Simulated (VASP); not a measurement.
# A VASP study of Ba2Be (AM05): structure first, properties next, part 3 of 5

What structure does Ba2Be take at this level, and what are its properties? The cell is invented: other elements were put on sites of a known structure type. It may not be a known or stable phase. The atoms of the start are displaced at random from the sites of a P6/mmm cell.

VASP 6.6.1, plane waves and PAW; the level of theory is named at each step.

So far. Step 4 (Second relaxation): It ends with a largest force of 0.010 eV/Å and a pressure of 0.00 GPa. The volume moved by under 0.01 %: the run met its threshold at the first step. Step 5 (Single point with fields (AM05)): In this run the pressure is 0.00 GPa, small enough to go on.

### 6. Bands along the symmetry lines (AM05)

Level of this step: AM05; plane waves and PAW (Ba_sv, Be); invented cell (VASP).

Levels along the symmetry lines show where the bands peak and cross; KPOINTS_OPT computes them in the converged potential.

File INCAR:

```
SYSTEM = Ba2Be
PREC = Accurate
ENCUT = 400
EDIFF = 1E-06
NELM = 100
ISMEAR = -1
SIGMA = 0.05
LREAL = .FALSE.
ALGO = Normal
GGA = AM
NBANDS = 24
LORBIT = 11
LWAVE = .FALSE.
LCHARG = .FALSE.
```

File POSCAR:

```
Ba2Be
1.0
    4.9765517553     -2.8790165754      0.0000659079
    4.9765517553      2.8790165754      0.0000659079
   -0.0003515817      0.0000000000      3.4834757554
Ba Be
2 1
Direct
    0.3307702992      0.3307702992      0.5011338010
    0.6643860565      0.6643860565      0.5003290679
    0.9990512792      0.9990512792      0.9992081302
```

File KPOINTS:

```
Automatic mesh
0
Gamma
6 6 8
0 0 0
```

File KPOINTS_OPT:

```
Line mode
16
Line-mode
Reciprocal
  0.00000000   0.00000000   0.00000000 GAMMA
  0.00000000   0.50000000   0.00000000 Y

  0.00000000   0.50000000   0.00000000 Y
 -0.33367029   0.33367029   0.00000000 H

 -0.33367029   0.33367029   0.00000000 H
 -0.50000000   0.00000000   0.00000000 C

 -0.50000000   0.00000000   0.00000000 C
 -0.50000000   0.00000000  -0.50000000 E

 -0.50000000   0.00000000  -0.50000000 E
 -0.66632971  -0.33367029  -0.50000000 M1

 -0.66632971  -0.33367029  -0.50000000 M1
 -0.50000000  -0.50000000  -0.50000000 A

 -0.50000000  -0.50000000  -0.50000000 A
 -0.50000000  -0.50000000   0.00000000 X

 -0.50000000  -0.50000000   0.00000000 X
 -0.66632971  -0.33367029   0.00000000 H1

 -0.33367029   0.33367029  -0.50000000 M
  0.00000000   0.50000000  -0.50000000 D

  0.00000000   0.50000000  -0.50000000 D
  0.00000000   0.00000000  -0.50000000 Z

  0.00000000   0.50000000   0.00000000 Y
  0.00000000   0.50000000  -0.50000000 D
```

The projector-augmented-wave data sets are Ba_sv and Be (PBE family, release 64).

Command:

```sh
mpirun -np 1 vasp_std
```

Log:

```text
[... set-up lines as in an earlier step ...]
 entering main loop
       N       E                     dE             d eps       ncg     rms          rms(c)
DAV:   1     0.118279009057E+03    0.11828E+03   -0.80534E+03  4272   0.636E+02
DAV:   2     0.170115170070E+01   -0.11658E+03   -0.11258E+03  5800   0.155E+02
DAV:   3    -0.543593696809E+01   -0.71371E+01   -0.70339E+01  6232   0.379E+01
DAV:   4    -0.570488235619E+01   -0.26895E+00   -0.26860E+00  5536   0.532E+00
DAV:   5    -0.570845701347E+01   -0.35747E-02   -0.35744E-02  6040   0.630E-01    0.582E+00
DAV:   6    -0.562256913986E+01    0.85888E-01   -0.95719E-02  5184   0.129E+00    0.323E+00
DAV:   7    -0.558901459337E+01    0.33555E-01   -0.86256E-02  6240   0.144E+00    0.305E-01
DAV:   8    -0.558856934479E+01    0.44525E-03   -0.30086E-03  5792   0.233E-01    0.985E-02
DAV:   9    -0.558857912089E+01   -0.97761E-05   -0.26779E-04  5432   0.878E-02    0.321E-02
DAV:  10    -0.558857529933E+01    0.38216E-05   -0.77579E-06  5968   0.136E-02    0.507E-03
DAV:  11    -0.558857507695E+01    0.22238E-06   -0.15837E-06  4640   0.596E-03
   1 F= -.55885751E+01 E0= -.55690260E+01  d E =-.390981E-01
 Start KPOINTS_OPT (optional k-point list driver)
k-point batch [1-89\176]
       N       E                     dE             ncg
DAV:   1    -0.858273288383E+04   -0.46571E+05     4272
DAV:   2    -0.193524253771E+05   -0.10770E+05     5784
DAV:   3    -0.200622338423E+05   -0.70981E+03     6536
DAV:   4    -0.200874619855E+05   -0.25228E+02     5336
DAV:   5    -0.200877398791E+05   -0.27789E+00     6192
DAV:   6    -0.200877441127E+05   -0.42337E-02     5184
DAV:   7    -0.200877442212E+05   -0.10846E-03     5568
DAV:   8    -0.200877442244E+05   -0.32522E-05     3776
DAV:   9    -0.200877442246E+05   -0.14843E-06     3912
k-point batch [90-176\176]
       N       E                     dE             ncg
DAV:   1    -0.740749163997E+04   -0.55539E+05     4176
DAV:   2    -0.177501603268E+05   -0.10343E+05     5560
DAV:   3    -0.183675569634E+05   -0.61740E+03     6320
DAV:   4    -0.183896757312E+05   -0.22119E+02     5336
DAV:   5    -0.183899131264E+05   -0.23740E+00     6104
DAV:   6    -0.183899161976E+05   -0.30712E-02     5144
DAV:   7    -0.183899162795E+05   -0.81822E-04     5552
DAV:   8    -0.183899162821E+05   -0.26074E-05     3672
DAV:   9    -0.183899162822E+05   -0.11290E-06     3896
```

The job ended after 7.2 min (1 MPI rank of AMD EPYC 7R43, shared host; peak memory 0.29 GiB).

Parts of OUTCAR (step 6):

```text
   k-points           NKPTS =     89   k-points in BZ     NKDIM =     89   number of bands    NBANDS=     24

   NELECT =      22.0000    total number of electrons

 E-fermi :   2.7583

 k-point     1 :       0.0000    0.0000    0.0000
  band No.  band energies     occupation
    ...
      8      -9.8090      2.00000
      9      -1.1249      2.00000
     10       2.4028      1.99837
     11       2.6109      1.90043
     12       2.6270      1.86503
     13       4.1373      0.00000
     14       5.6303      0.00000
     15       5.6447      0.00000
     16       6.1633      0.00000
     17       6.9637      0.00000
    ...

  Total       -0.0026768      0.0176510     -0.0248126      0.0000000      0.0000000      0.0002029
  in kB       -0.0429640      0.2833123     -0.3982610      0.0000000      0.0000000      0.0032560
  external PRESSURE =      -0.0526376 kB  Pullay stress =       0.0000000 kB

 POSITION                                       TOTAL-FORCE (eV/Angst)
 -----------------------------------------------------------------------------------
      3.29201      0.00000      1.74573         0.000333      0.000000     -0.001647
      6.61253      0.00000      1.74297         0.007243      0.000000     -0.004614
      9.94331      0.00000      3.48085        -0.007576      0.000000      0.006261
 -----------------------------------------------------------------------------------
    total drift:                               -0.000233     -0.000000     -0.000045

  FREE ENERGIE OF THE ION-ELECTRON SYSTEM (eV)
  ---------------------------------------------------
  free  energy   TOTEN  =        -5.5885750770 eV

  energy  without entropy=       -5.5494769797  energy(sigma->0) =       -5.56902603

[... 8 parts as in an earlier step ...]

[... 8 further parts left out ...]
```

Within 0.02 Å the cell has space group Amm2; at a tight tolerance a small distortion makes it Cm.

This step gave:

```
bands    : 24
pressure : -0.005264 GPa
```

The electronic bands at the labelled points (eV, zero at the Fermi level; # counts the bands kept):

| point | #1 | #2 | #3 | #4 | #5 | #6 | #7 |
| --- | --- | --- | --- | --- | --- | --- | --- |
| Γ | -3.88 | -0.36 | -0.15 | -0.13 | 1.38 | 2.87 | 2.89 |
| 0.47 of the way | -3.46 | -1.08 | -0.14 | 0.01 | 0.94 | 2.45 | 2.61 |
| Y | -3.04 | -1.29 | -0.17 | 0.14 | 0.78 | 1.25 | 2.45 |
| 0.53 of the way | -3.12 | -1.11 | -0.30 | 0.57 | 0.91 | 1.27 | 2.05 |
| H | -3.17 | -0.68 | -0.68 | 1.24 | 1.25 | 1.46 | 1.46 |
| 0.47 of the way | -3.12 | -1.11 | -0.30 | 0.57 | 0.91 | 1.27 | 2.05 |
| C | -3.04 | -1.29 | -0.17 | 0.14 | 0.78 | 1.25 | 2.45 |
| 0.47 of the way | -2.67 | -0.36 | -0.30 | 0.37 | 0.92 | 2.07 | 2.16 |
| E | -2.13 | -1.48 | -0.58 | 0.43 | 1.59 | 2.13 | 2.30 |
| 0.47 of the way | -2.34 | -1.07 | -0.71 | 0.17 | 1.93 | 2.23 | 2.28 |
| M1 | -2.50 | -0.86 | -0.38 | -0.37 | 1.93 | 2.32 | 2.33 |
| 0.53 of the way | -2.34 | -1.08 | -0.71 | 0.17 | 1.94 | 2.23 | 2.29 |
| A | -2.13 | -1.49 | -0.58 | 0.43 | 1.60 | 2.13 | 2.32 |
| 0.47 of the way | -2.58 | -0.50 | -0.19 | 0.21 | 0.95 | 2.06 | 2.35 |
| X | -3.04 | -1.29 | -0.16 | 0.15 | 0.78 | 1.26 | 2.44 |
| 0.53 of the way | -3.11 | -1.10 | -0.29 | 0.57 | 0.92 | 1.27 | 2.05 |
| H1 | -3.17 | -0.68 | -0.68 | 1.24 | 1.25 | 1.46 | 1.46 |
| jump to M | -2.50 | -0.86 | -0.38 | -0.37 | 1.93 | 2.32 | 2.33 |
| 0.47 of the way | -2.38 | -0.98 | -0.74 | 0.10 | 2.00 | 2.22 | 2.25 |
| D | -2.13 | -1.48 | -0.58 | 0.43 | 1.59 | 2.13 | 2.30 |
| 0.47 of the way | -1.72 | -1.22 | -0.59 | -0.21 | 1.16 | 1.89 | 1.94 |
| Z | -1.12 | -0.81 | -0.64 | -0.63 | 0.63 | 0.63 | 2.53 |
| jump to Y | -3.04 | -1.29 | -0.17 | 0.14 | 0.78 | 1.25 | 2.45 |
| 0.47 of the way | -2.67 | -0.36 | -0.30 | 0.37 | 0.92 | 2.07 | 2.16 |
| D | -2.13 | -1.48 | -0.58 | 0.43 | 1.59 | 2.13 | 2.30 |

Of the projections kept (Ba, Be), the largest for each band there; the rest of the weight can lie on other orbitals:

| point | #1 | #2 | #3 | #4 | #5 | #6 | #7 |
| --- | --- | --- | --- | --- | --- | --- | --- |
| Γ | Be 0.65 | Ba 0.98 | Ba 0.67 | Ba 0.66 | Ba 1.00 | Ba 1.00 | Ba 1.00 |
| Y | Be 0.65 | Ba 0.78 | Ba 0.78 | Ba 0.99 | Ba 0.96 | Ba 0.95 | Ba 0.80 |
| H | Be 0.60 | Ba 0.82 | Ba 0.82 | Ba 0.96 | Ba 0.95 | Ba 0.84 | Ba 0.85 |
| C | Be 0.65 | Ba 0.78 | Ba 0.78 | Ba 0.99 | Ba 0.96 | Ba 0.95 | Ba 0.80 |
| E | Ba 0.54 | Ba 0.90 | Ba 0.61 | Ba 0.77 | Ba 1.00 | Ba 1.00 | Ba 0.89 |
| M1 | Ba 0.63 | Ba 0.69 | Ba 0.83 | Ba 0.83 | Be 0.53 | Ba 1.00 | Ba 1.00 |

There is no gap at this level.

### 7. Total and projected DOS (AM05)

Here the states are counted by energy and projected on the atoms. The mesh is finer than in the run before.

INCAR, as its differences from that of step 6:

```diff
@@ -5,3 +5,3 @@
 NELM = 100
-ISMEAR = -1
+ISMEAR = -5
 SIGMA = 0.05
@@ -14 +14,2 @@
 LCHARG = .FALSE.
+NEDOS = 2001
```

POSCAR is that of step 6.

File KPOINTS:

```
Automatic mesh
0
Gamma
8 8 11
0 0 0
```

Command:

```sh
mpirun -np 1 vasp_std
```

Log:

```text
[... set-up lines as in an earlier step ...]
 entering main loop
       N       E                     dE             d eps       ncg     rms          rms(c)
DAV:   1     0.119368424596E+03    0.11937E+03   -0.81461E+03  9648   0.639E+02
DAV:   2     0.159188481635E+01   -0.11778E+03   -0.11369E+03 13240   0.153E+02
DAV:   3    -0.543433774464E+01   -0.70262E+01   -0.69092E+01 14104   0.373E+01
DAV:   4    -0.568151889389E+01   -0.24718E+00   -0.24714E+00 12336   0.489E+00
DAV:   5    -0.568414206231E+01   -0.26232E-02   -0.26298E-02 13808   0.553E-01    0.582E+00
DAV:   6    -0.559876887085E+01    0.85373E-01   -0.10135E-01 11648   0.128E+00    0.322E+00
DAV:   7    -0.556575266936E+01    0.33016E-01   -0.84646E-02 14480   0.143E+00    0.325E-01
DAV:   8    -0.556556038370E+01    0.19229E-03   -0.26500E-03 12816   0.232E-01    0.100E-01
DAV:   9    -0.556556708893E+01   -0.67052E-05   -0.29036E-04 12688   0.911E-02    0.269E-02
DAV:  10    -0.556555329027E+01    0.13799E-04   -0.64595E-06 13952   0.120E-02    0.545E-03
DAV:  11    -0.556555333310E+01   -0.42832E-07   -0.14654E-06 10184   0.572E-03
   1 F= -.55655533E+01 E0= -.55655533E+01  d E =0.000000E+00
 -----------------------------------------------------------------------------
|                                                                             |
|           W    W    AA    RRRRR   N    N  II  N    N   GGGG   !!!           |
|           W    W   A  A   R    R  NN   N  II  NN   N  G    G  !!!           |
|           W    W  A    A  R    R  N N  N  II  N N  N  G       !!!           |
|           W WW W  AAAAAA  RRRRR   N  N N  II  N  N N  G  GGG   !            |
|           WW  WW  A    A  R   R   N   NN  II  N   NN  G    G                |
|           W    W  A    A  R    R  N    N  II  N    N   GGGG   !!!           |
|                                                                             |
|     Tetrahedron method does not include variations of the Fermi             |
|     occupations, so forces and stress will be inaccurate. We suggest        |
|     using a different smearing scheme ISMEAR = 1 or 2 for metals in         |
|     relaxations.                                                            |
|                                                                             |
 -----------------------------------------------------------------------------
```

The job ended after 5.9 min (1 MPI rank; peak memory 0.36 GiB).

OUTCAR, selected parts (step 7):

```text
   k-points           NKPTS =    201   k-points in BZ     NKDIM =    201   number of bands    NBANDS=     24

   NELECT =      22.0000    total number of electrons

 E-fermi :   2.7297

 k-point     1 :       0.0000    0.0000    0.0000
  band No.  band energies     occupation
    ...
      8      -9.8201      2.00000
      9      -1.1205      2.00000
     10       2.3974      2.00000
     11       2.6142      2.00000
     12       2.6292      1.92173
     13       4.1300      0.00000
     14       5.6270      0.00000
     15       5.6408      0.00000
     16       6.1640      0.00000
     17       6.9577      0.00000
    ...

  Total       -0.0577645     -0.0017776      0.0386440      0.0000000      0.0000000     -0.0154802
  in kB       -0.9271627     -0.0285322      0.6202653      0.0000000      0.0000000     -0.2484686
  external PRESSURE =      -0.1118098 kB  Pullay stress =       0.0000000 kB

 POSITION                                       TOTAL-FORCE (eV/Angst)
 -----------------------------------------------------------------------------------
      3.29201      0.00000      1.74573        -0.001026      0.000000     -0.001511
      6.61253      0.00000      1.74297         0.008202      0.000000     -0.004855
      9.94331      0.00000      3.48085        -0.007176      0.000000      0.006366
 -----------------------------------------------------------------------------------
    total drift:                               -0.000235     -0.000000     -0.000045

  FREE ENERGIE OF THE ION-ELECTRON SYSTEM (eV)
  ---------------------------------------------------
  free  energy   TOTEN  =        -5.5655533331 eV

  energy  without entropy=       -5.5655533331  energy(sigma->0) =       -5.56555333

[... 6 parts as in an earlier step ...]

[... 10 further parts left out ...]
```

With tetrahedra the forces and stress of a metal are not exact derivatives of the energy.

This step gave:

| Item | Value |
| --- | --- |
| irreducible k-points | 201 |
| free energy (TOTEN) | -5.566 eV |
| Fermi energy | 2.730 eV |
| pressure | -0.01118 GPa |
| DOS at the Fermi level | 6.808 states/eV/cell |

The density of states has structure finer than the step of the table below, so its rows give means over 0.5 eV, whole bins alone (the curve runs from -12.0 to 4.09 eV). Peaks (eV: height): total -0.59: 4.75, -0.06: 8.31, 1.14: 4.77, 3.57: 4.82; Ba d -0.06: 1.82, 1.14: 1.95, 3.02: 1.70, 3.57: 2.15; Be p -0.59: 0.374, -0.06: 0.739, 3.02: 0.258, 3.50: 0.259; Be s -3.06: 0.536, -2.42: 0.286, 2.61: 0.160.

States under -12.0 eV and over 4.1 eV are left out. Table of density of states by energy, zero at the Fermi level; means over each step; values in states/eV/cell:

| energy (eV) | total | Ba d | Be p | Be s |
| --- | --- | --- | --- | --- |
| -4.5 | 0 | 0 | 0 | 0 |
| -4.0 | 0.00550 | 0 | 1.0e-6 | 9.1e-4 |
| -3.5 | 0.301 | 0.00234 | 8.9e-4 | 0.0527 |
| -3.0 | 1.49 | 0.0834 | 0.00701 | 0.288 |
| -2.5 | 1.37 | 0.142 | 0.0152 | 0.237 |
| -2.0 | 0.720 | 0.0965 | 0.00884 | 0.115 |
| -1.5 | 0.257 | 0.0379 | 0.0101 | 0.0228 |
| -1.0 | 2.05 | 0.427 | 0.120 | 0.00995 |
| -0.5 | 3.43 | 0.751 | 0.252 | 0.0143 |
| 0.0 | 4.06 | 0.919 | 0.327 | 0.0334 |
| 0.5 | 2.04 | 0.749 | 0.0587 | 0.0181 |
| 1.0 | 3.21 | 1.30 | 0.0747 | 0.0107 |
| 1.5 | 3.26 | 1.43 | 0.0720 | 0.0255 |
| 2.0 | 2.56 | 1.14 | 0.0645 | 0.0258 |
| 2.5 | 2.81 | 1.22 | 0.0864 | 0.0747 |
| 3.0 | 3.32 | 1.34 | 0.179 | 0.0922 |
| 3.5 | 3.95 | 1.73 | 0.205 | 0.0782 |

The finer mesh and the other smearing move the Fermi level by -0.03 eV from the 6×6×8 run, a small shift, which tests the Fermi level alone.

(Continued in part 4 of 5.)

[Lines on the potential files, build, host, timing and source positions are cut from VASP's logs without a mark.]

[Logs are printed without paths, hosts, clocks, repeated set-up lines and the standing remarks that a program may print on its own settings, such as how far it seeks lower states.]

[Hosts, paths, dates, database ids (printed as entryN), source tags and the programs' standing remarks are cut or masked in the printed files.]

[A measured line is paired with the nearest computed mode of its activity, which favours agreement.]

[In band tables of VASP the shares of atoms and orbitals are scaled to a sum of 1 inside the atoms' spheres.]
